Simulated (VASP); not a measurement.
Calculation: PBE GGA, VASP's PBE PAW potentials (set 64) (plane waves; VASP 6.6.1).

The input files of a VASP run:

File KPOINTS:
```
Automatic mesh
0
Gamma
  8 8 4
```

**POSCAR**
```
HfS2
1
    3.6392809788     0.0000000000     0.0000000000
   -1.8196404895     3.1517097580     0.0000000000
    0.0000000000     0.0000000000     6.7757165110
Hf S
1 2
Direct
  0.0000000000   0.0000000000   0.0000000000
  0.6666670000   0.3333330000   0.7639500000
  0.3333330000   0.6666670000   0.2360500000
```

INCAR:
```
ENCUT = 400   # plane-wave cut-off (eV)
NSW = 20   # most ionic steps
GGA = PE
ISIF = 2   # forces and stress, cell fixed
LMAXMIX = 6
LCHARG = .False.
LWAVE = .False.
IBRION = 2   # conjugate gradients
EDIFFG = -0.03   # ionic stop
SIGMA = 0.05   # width (eV)
LASPH = .True.   # aspherical one-centre terms
LREAL = .False.
ALGO = Fast
SYSTEM = HfS2
EDIFF = 1E-5   # SCF stop (eV)
PREC = Normal
ISMEAR = 0
NELM = 100
NELMIN = 4
```

POTCAR, in this order: Hf S (PBE.64 set). Program: vasp_std.

Problem. What will the output report for the number of irreducible k-points (NKPTS), largest plane-wave count, number of space-group operations, FFT grid (NGX, NGY, NGZ)?

Solution. 
The number of irreducible k-points (NKPTS) is 35, the largest plane-wave count is 1442 and the number of space-group operations is 12. The FFT grid (NGX, NGY, NGZ) comes out as 18 × 18 × 36.

The structure starts from a computed database's HfS2 entry (P-3m1), but the cell here is longer along c (6.78 Å against 6.06 Å). Plain PBE lacks dispersion, so this layer spacing shouldn't be taken as that of real HfS2. How the phase stands against other phases isn't given here. This run relaxes the ions in a fixed cell. Symmetry was kept, so distortions that lower it aren't found.
